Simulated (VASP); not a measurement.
# Bi with LDA: from relaxation to properties

Wanted: the relaxed cell of Bi and its properties. The steps: first try, full relaxation (LDA), second relaxation, single point with fields (LDA), bands along the symmetry lines (LDA), density of states (LDA), vibrations at Γ (LDA), volume scan with LDA and fit for LDA. The start is a computed cell from the Materials Project.

Calculated with VASP 6.6.1; LDA; plane waves and PAW (Bi_d).

The starting crystal is not the ambient structure of Bi (space group No. 166); it is a model or a phase of other conditions.

## Step 1: The structure

Before any relaxation, the start is as follows. The structure is monoclinic, space group P2_1/m (No. 11). The conventional cell has a = 4.658 Å, b = 4.526 Å, c = 6.521 Å, α = 90.00°, β = 93.04°, γ = 90.00°. Bi has 6 Bi at 3.24 to 3.26 Å nearest. Bi has 6 Bi at 3.24 to 3.26 Å nearest.

## Step 2: First try

This run is made with a changed input; what comes of it follows.

Contents of INCAR:

```
SYSTEM = Bi
PREC = Accurate
ENCUT = 400
EDIFF = 1E-06
NELM = 58
ISMEAR = 1
SIGMA = 0.2
LREAL = .FALSE.
ALGO = Eigenval
GGA = CA
NBANDS = 37
LORBIT = 11
LWAVE = .FALSE.
LCHARG = .FALSE.
KPAR = 4
IBRION = 2
NSW = 30
ISIF = 3
EDIFFG = -0.01
```

Contents of POSCAR:

```
Bi
1.0
    4.6584121839      0.0000000000      0.0000000000
    0.0000000000      4.5263885800      0.0000000000
   -0.3459734563      0.0000000000      6.5119480672
Bi
4
Direct
    0.7501123100      0.7500000000      0.7511196700
    0.2498876900      0.2500000000      0.2488803300
    0.7486250800      0.7500000000      0.2512666200
    0.2513749200      0.2500000000      0.7487333800
```

Contents of KPOINTS:

```
Automatic mesh
0
Gamma
4 4 3
0 0 0
```

PAW data sets: Bi_d (LDA family, release 64).

The run is started by

```bash
$ mpirun -np 4 vasp_std
```

Log:

```text
[banner, memory and clock lines left out]
running    4 mpi-ranks, on    1 nodes
[...]
LDA part: xc-table for (Slater(with rela. corr.)+CA(PZ))
 , standard interpolation
 POSCAR, INCAR and KPOINTS ok, starting setup
[...]
entering main loop
       N       E                     dE             d eps       ncg     rms          rms(c)
EIG:   1     0.377162780351E+04    0.37716E+04    0.00000E+00     0   0.000E+00
EIG:   2     0.377162780351E+04    0.14552E-10    0.00000E+00     0   0.000E+00
EIG:   3     0.377162780351E+04    0.36380E-11    0.00000E+00     0   0.000E+00
EIG:   4     0.377162780351E+04    0.58208E-10    0.00000E+00     0   0.000E+00
EIG:   5     0.377162780351E+04   -0.60027E-10    0.00000E+00     0   0.000E+00    0.117E+02
EIG:   6     0.463197116014E+04    0.86034E+03    0.00000E+00     0   0.000E+00    0.765E+01
EIG:   7     0.535849318750E+04    0.72652E+03    0.00000E+00     0   0.000E+00    0.622E+00
EIG:   8     0.536205720662E+04    0.35640E+01    0.00000E+00     0   0.000E+00    0.543E-01
EIG:   9     0.536210974128E+04    0.52535E-01    0.00000E+00     0   0.000E+00    0.302E-01
EIG:  10     0.536213664466E+04    0.26903E-01    0.00000E+00     0   0.000E+00    0.107E-01
EIG:  11     0.536213848650E+04    0.18418E-02    0.00000E+00     0   0.000E+00    0.117E-02
EIG:  12     0.536213851344E+04    0.26936E-04    0.00000E+00     0   0.000E+00    0.641E-03
EIG:  13     0.536213851703E+04    0.35892E-05    0.00000E+00     0   0.000E+00    0.136E-03
EIG:  14     0.536213851708E+04    0.56016E-07    0.00000E+00     0   0.000E+00
|                                                                             |
|           W    W    AA    RRRRR   N    N  II  N    N   GGGG   !!!           |
|           W    W   A  A   R    R  NN   N  II  NN   N  G    G  !!!           |
|           W    W  A    A  R    R  N N  N  II  N N  N  G       !!!           |
|           W WW W  AAAAAA  RRRRR   N  N N  II  N  N N  G  GGG   !            |
|           WW  WW  A    A  R   R   N   NN  II  N   NN  G    G                |
|           W    W  A    A  R    R  N    N  II  N    N   GGGG   !!!           |
|                                                                             |
|     Your highest band is occupied at some k-points! Unless you are          |
|     performing a calculation for an insulator or semiconductor, without     |
|     unoccupied bands, you have included TOO FEW BANDS!! Please increase     |
|     the parameter NBANDS in file INCAR to ensure that the highest band      |
|     is unoccupied at all k-points. It is always recommended to include      |
|     a few unoccupied bands to accelerate the convergence of                 |
|     molecular-dynamics runs (even for insulators or semiconductors),        |
|     since the presence of unoccupied bands improves wavefunction            |
|     prediction and helps to suppress 'band-crossings'.                      |
|                                                                             |

   1 F= 0.53621385E+04 E0= 0.53621442E+04  d E =0.536214E+04
[...]
|     Your highest band is occupied at some k-points! Unless you are          |
[... from here on, the cycles between the ionic steps are left out ...]
   2 F= 0.68354691E+04 E0= 0.68354711E+04  d E =0.147333E+04
[...]
|     Your highest band is occupied at some k-points! Unless you are          |
   3 F= 0.62632682E+04 E0= 0.62632740E+04  d E =0.901130E+03
   5 F= 0.52731061E+04 E0= 0.52731094E+04  d E =-.890324E+02
   7 F= 0.51260330E+04 E0= 0.51260355E+04  d E =-.236105E+03
   9 F= 0.50847453E+04 E0= 0.50847472E+04  d E =-.277393E+03
  11 F= 0.50706410E+04 E0= 0.50706448E+04  d E =-.291498E+03
  13 F= 0.50673384E+04 E0= 0.50673384E+04  d E =-.294800E+03
  15 F= 0.50666397E+04 E0= 0.50666403E+04  d E =-.295499E+03
  17 F= 0.50664729E+04 E0= 0.50664724E+04  d E =-.295666E+03
  19 F= 0.50664394E+04 E0= 0.50664383E+04  d E =-.295699E+03
  21 F= 0.49606217E+04 E0= 0.49606207E+04  d E =-.105818E+03
  23 F= 0.48017963E+04 E0= 0.48017967E+04  d E =-.264643E+03
  25 F= 0.48512221E+04 E0= 0.48512219E+04  d E =0.841769E+02
  27 F= 0.46992188E+04 E0= 0.46992192E+04  d E =-.678264E+02
  29 F= 0.46766274E+04 E0= 0.46766268E+04  d E =-.225914E+02
  30 F= 0.46578641E+04 E0= 0.46578637E+04  d E =-.413548E+02
[...]
opt :   0.0210  next Energy=  4657.789667 (dE=-0.414E+02)
```

Wall time 2 min (4 MPI ranks of AMD EPYC 7R43, shared host); peak memory 0.65 GiB.

Lines that name or quote the potential files are left out of all logs, and their timing lines are given in words.

From OUTCAR (step 2):

```text
 k-point     1 :       0.0000    0.0000    0.0000
  band No.  band energies     occupation
    ...
     27      75.7576      2.00000
     28      78.3040      2.00000
     29      89.4706      2.00000
     30      94.7822      0.00000
     31      92.5906     -0.00000
     32      84.7658      2.00000
     33      80.0379      2.00000
     34     106.8662      0.00000
     35     107.6659      0.00000
     36     106.7350      0.00000
    ...

  Total       49.4914901    -42.8193982   -116.6038496      0.0000000      0.0000000     88.4697232
  in kB      726.7283347   -628.7559712  -1712.1998402      0.0000000      0.0000000   1299.0810023
  external PRESSURE =    -538.0758256 kB  Pullay stress =       0.0000000 kB

 POSITION                                       TOTAL-FORCE (eV/Angst)
 -----------------------------------------------------------------------------------
      2.35830      3.22707      4.62726         6.357496     -0.000000      2.786336
      1.42154      1.07569      1.28251        -6.357496      0.000000     -2.786336
      3.56214      3.22707      1.62252        -2.304180     -0.000000     -9.420922
      0.21770      1.07569      4.28725         2.304180     -0.000000      9.420922
 -----------------------------------------------------------------------------------
    total drift:                               -0.000000      0.000000      0.000000

  FREE ENERGIE OF THE ION-ELECTRON SYSTEM (eV)
  ---------------------------------------------------
  free  energy   TOTEN  =      4657.8640525829 eV

  energy  without entropy=     4657.8628570730  energy(sigma->0) =     4657.86365408

[... 19 further parts left out ...]
[key lines of the parts left out:]
E-fermi :  89.2130
```

The relaxation used up its NSW steps before forces and stress met EDIFFG.

The fault in the input: no self-consistency without orbitals (ALGO = "Eigenval"). This ALGO needs a converged WAVECAR; use ALGO = Normal first.

## Step 3: Full relaxation (LDA)

Properties are meant for the cell that this level of theory prefers, so cell and atoms are relaxed first (ISIF = 3) until forces and stress are small; EDIFFG sets the threshold.

Contents of INCAR:

```
SYSTEM = Bi
PREC = Accurate
ENCUT = 400
EDIFF = 1E-06
NELM = 100
ISMEAR = 1
SIGMA = 0.2
LREAL = .FALSE.
ALGO = Normal
GGA = CA
NBANDS = 37
LORBIT = 11
LWAVE = .FALSE.
LCHARG = .FALSE.
KPAR = 4
IBRION = 2
NSW = 60
ISIF = 3
EDIFFG = -0.01
```

POSCAR is that of step 2.

KPOINTS is that of step 2.

The run is started by

```bash
$ mpirun -np 4 vasp_std
```

Log:

```text
[... set-up lines as in an earlier step ...]
 entering main loop
       N       E                     dE             d eps       ncg     rms          rms(c)
DAV:   1     0.661472231254E+03    0.66147E+03   -0.27811E+04  1554   0.167E+03
DAV:   2     0.530446956181E+02   -0.60843E+03   -0.59875E+03  1559   0.489E+02
DAV:   3    -0.150620786391E+02   -0.68107E+02   -0.66939E+02  1793   0.190E+02
DAV:   4    -0.180510765225E+02   -0.29890E+01   -0.29769E+01  1750   0.430E+01
DAV:   5    -0.182065451826E+02   -0.15547E+00   -0.15545E+00  1981   0.857E+00    0.116E+00
DAV:   6    -0.181916060790E+02    0.14939E-01   -0.62613E-02  2195   0.185E+00    0.677E-01
DAV:   7    -0.181853661770E+02    0.62399E-02   -0.23848E-02  1938   0.149E+00    0.151E-01
DAV:   8    -0.181850970621E+02    0.26911E-03   -0.43670E-03  1887   0.715E-01    0.344E-02
DAV:   9    -0.181850254075E+02    0.71655E-04   -0.35742E-04  1943   0.217E-01    0.946E-03
DAV:  10    -0.181850270356E+02   -0.16281E-05   -0.27220E-05  2077   0.597E-02    0.489E-03
DAV:  11    -0.181850269091E+02    0.12648E-06   -0.19657E-06  1116   0.216E-02
   1 F= -.18185027E+02 E0= -.18184934E+02  d E =-.181850E+02
 curvature:   0.00 expect dE= 0.000E+00 dE for cont linesearch  0.000E+00
 trial: gam= 0.00000 g(F)=  0.221E-05 g(S)=  0.308E+00 ort = 0.000E+00 (trialstep = 0.100E+01)
 search vector abs. value=  0.308E+00
 bond charge predicted
       N       E                     dE             d eps       ncg     rms          rms(c)
DAV:   1    -0.244660010497E+02   -0.62810E+01   -0.16886E+02  1816   0.129E+02    0.130E+01
DAV:   2    -0.193343066072E+02    0.51317E+01   -0.12947E+01  1837   0.402E+01    0.546E+00
DAV:   3    -0.182515879795E+02    0.10827E+01   -0.38522E+00  1944   0.216E+01    0.927E-01
DAV:   4    -0.182536277126E+02   -0.20397E-02   -0.25134E-01  1612   0.326E+00    0.339E-01
DAV:   5    -0.182584325189E+02   -0.48048E-02   -0.29565E-02  1859   0.996E-01    0.133E-01
DAV:   6    -0.182580898172E+02    0.34270E-03   -0.40727E-03  1707   0.543E-01    0.244E-02
DAV:   7    -0.182581140163E+02   -0.24199E-04   -0.25629E-04  2160   0.986E-02    0.997E-03
DAV:   8    -0.182581131489E+02    0.86736E-06   -0.26642E-05  1897   0.563E-02    0.697E-03
DAV:   9    -0.182581120343E+02    0.11146E-05   -0.29561E-06  1105   0.213E-02    0.610E-04
DAV:  10    -0.182581120784E+02   -0.44098E-07   -0.45485E-07   852   0.553E-03
   2 F= -.18258112E+02 E0= -.18259989E+02  d E =-.730852E-01
[...]
3 F= -.18298984E+02 E0= -.18300678E+02  d E =-.113957E+00
[...]
4 F= -.18301034E+02 E0= -.18303203E+02  d E =-.205006E-02
[...]
5 F= -.18301834E+02 E0= -.18303814E+02  d E =-.285001E-02
[...]
6 F= -.18302890E+02 E0= -.18304987E+02  d E =-.105535E-02
[...]
7 F= -.18302920E+02 E0= -.18305023E+02  d E =-.108537E-02
[...]
8 F= -.18303617E+02 E0= -.18305808E+02  d E =-.697001E-03
 trial-energy change:   -0.000697  1 .order   -0.000701   -0.001093   -0.000310
 step:   1.2705(harm=  1.2525)  dis= 0.00064  next Energy=   -18.303681 (dE=-0.761E-03)
 bond charge predicted
       N       E                     dE             d eps       ncg     rms          rms(c)
DAV:   1    -0.183052696335E+02   -0.16525E-02   -0.68651E-02  1829   0.213E+00    0.217E-01
DAV:   2    -0.183041644944E+02    0.11051E-02   -0.38809E-03  1837   0.873E-01    0.119E-01
DAV:   3    -0.183036593025E+02    0.50519E-03   -0.12826E-03  1918   0.476E-01    0.234E-02
DAV:   4    -0.183036809985E+02   -0.21696E-04   -0.41092E-04  1724   0.211E-01    0.103E-02
DAV:   5    -0.183036809262E+02    0.72241E-07   -0.98856E-06  2246   0.327E-02
   9 F= -.18303681E+02 E0= -.18305866E+02  d E =-.761155E-03
 curvature:  -1.03 expect dE=-0.276E-04 dE for cont linesearch -0.755E-07
 trial: gam= 0.04624 g(F)=  0.161E-05 g(S)=  0.253E-04 ort = 0.121E-04 (trialstep = 0.972E+00)
 search vector abs. value=  0.323E-04
 reached required accuracy - stopping structural energy minimisation
```

The job ended after 1.7 min (4 MPI ranks; peak memory 0.69 GiB).

From OUTCAR (step 3):

```text
 Found     21 irreducible k-points:

   NELECT =      60.0000    total number of electrons

 E-fermi :   7.0263

 k-point     1 :       0.0000    0.0000    0.0000
  band No.  band energies     occupation
    ...
     26       3.4531      2.00000
     27       3.6988      2.00000
     28       5.1471      2.00000
     29       5.5842      2.00000
     30       5.7645      2.00000
     31       9.5184     -0.00000
     32       9.8482     -0.00000
     33       9.9366     -0.00000
     34      10.7838     -0.00000
     35      12.0629      0.00000
    ...

 k-point     2 :       0.2500    0.0000   -0.0000
  band No.  band energies     occupation
    ...
     26       4.1514      2.00000
     27       4.2593      2.00000
     28       4.5134      2.00000
     29       6.3547      2.00002
     30       6.3819      2.00005
     31       7.9884     -0.00000
     32       8.1575     -0.00000
     33      10.4053     -0.00000
     34      10.4201     -0.00000
     35      10.9800     -0.00000
    ...

  Total        0.0189122      0.0391837     -0.0122383      0.0000000      0.0000000      0.0053184
  in kB        0.2317981      0.4802549     -0.1499992      0.0000000      0.0000000      0.0651844
  external PRESSURE =       0.1873513 kB  Pullay stress =       0.0000000 kB

  energy-cutoff  :      400.00
  volume of cell :      130.72
      direct lattice vectors                 reciprocal lattice vectors
     4.622905506  0.000000000  0.061599314     0.216194876  0.000000000  0.008953295
     0.000000000  4.517142623  0.000000000     0.000000000  0.221378886  0.000000000
    -0.259097309  0.000000000  6.256412813    -0.002128609  0.000000000  0.159747848

 POSITION                                       TOTAL-FORCE (eV/Angst)
 -----------------------------------------------------------------------------------
      3.27394      3.38786      4.74562        -0.000253     -0.000000     -0.002112
      1.08986      1.12929      1.57240         0.000253     -0.000000      0.002112
      3.39731      3.38786      1.61733         0.002647     -0.000000     -0.002270
      0.96650      1.12929      4.70068        -0.002647      0.000000      0.002270
 -----------------------------------------------------------------------------------
    total drift:                               -0.000000     -0.000000      0.000000

  FREE ENERGIE OF THE ION-ELECTRON SYSTEM (eV)
  ---------------------------------------------------
  free  energy   TOTEN  =       -18.3036809262 eV

  energy  without entropy=      -18.3102360457  energy(sigma->0) =      -18.30586597

 reached required accuracy - stopping structural energy minimisation

 total charge
# of ion       s       p       d       tot
------------------------------------------
    1        1.536   1.367   9.917  12.820
    2        1.536   1.367   9.917  12.820
    3        1.536   1.367   9.917  12.820
    4        1.536   1.367   9.917  12.820
--------------------------------------------------
tot          6.146   5.467  39.666  51.279

[... 8 parts as in an earlier step ...]

[... 5 further parts left out ...]
```

CONTCAR:

```
Bi
   1.00000000000000
     4.6229055055164245    0.0000000000000000    0.0615993138103799
     0.0000000000000000    4.5171426229412663    0.0000000000000000
    -0.2590973090654060    0.0000000000000000    6.2564128129109990
  Bi
     4
Direct
     0.7502986685268481    0.7500000000000000    0.7511330606490466
     0.2497013314731520    0.2500000000000000    0.2488669393509533
     0.7489612731876217    0.7500000000000000    0.2511336407256358
     0.2510387268123782    0.2500000000000000    0.7488663592743643
```

The k-mesh is coarse for a metal. The run keeps the 4 symmetry operations of its start, so it cannot find a distortion of lower symmetry.

Step by step:

| step | energy less that of the first step (eV) | largest force (eV/Å) | pressure (GPa) | volume (Å³) |
| --- | --- | --- | --- | --- |
| 1 | 0.0000 | 0.0047 | -2.69 | 137.31 |
| 2 | -0.0731 | 0.0156 | 2.48 | 126.07 |
| 3 | -0.1140 | 0.0108 | 0.38 | 129.86 |
| 4 | -0.1160 | 0.0087 | -0.04 | 130.89 |
| 5 | -0.1168 | 0.0099 | 0.11 | 130.53 |
| 6 | -0.1179 | 0.0057 | -0.14 | 131.06 |
| 7 | -0.1179 | 0.0056 | -0.18 | 131.16 |
| 8 | -0.1186 | 0.0045 | -0.04 | 130.85 |
| 9 | -0.1187 | 0.0035 | 0.02 | 130.72 |

| cell as run | before | after | change |
| --- | --- | --- | --- |
| a (Å) | 4.658 | 4.623 | -0.8 % |
| b (Å) | 4.526 | 4.517 | -0.2 % |
| c (Å) | 6.521 | 6.262 | -4.0 % |
| β (°) | 93.04 | 91.61 | -1.5 % |
| volume (Å³/atom) | 34.33 | 32.68 | -4.8 % |

Final coordinates:

```
Bi
1.0
     4.62291    0.00000    0.06160
     0.00000    4.51714    0.00000
    -0.25910    0.00000    6.25641
Bi
4
Cartesian
  3.2739 3.3879 4.7456
  1.0899 1.1293 1.5724
  3.3973 3.3879 1.6173
  0.9665 1.1293 4.7007
```

This step gave:

| Property | Result |
| --- | --- |
| electrons | 60 |
| bands | 37 |
| irreducible k-points | 21 |
| symmetry operations | 4 |
| free energy (TOTEN) | -18.30 eV |
| energy at zero smearing | -18.31 eV |
| Fermi energy | 7.026 eV |
| pressure | 0.01874 GPa |
| metallic, judged on the points sampled | yes |
| SCF cycles over all ionic steps | 66 |

It ends with a largest force of 0.003 eV/Å and a pressure of 0.02 GPa.

[end of part 1 of 6]

[Lines on the potential files, build, host, timing and source positions are cut from VASP's logs without a mark.]

[Logs are printed without paths, hosts, clocks, repeated set-up lines and the standing remarks that a program may print on its own settings, such as how far it seeks lower states.]

[Hosts, paths, dates, database ids (printed as entryN), source tags and the programs' standing remarks are cut or masked in the printed files.]

[A measured line is paired with the nearest computed mode of its activity, which favours agreement.]

[In band tables of VASP the shares of atoms and orbitals are scaled to a sum of 1 inside the atoms' spheres.]
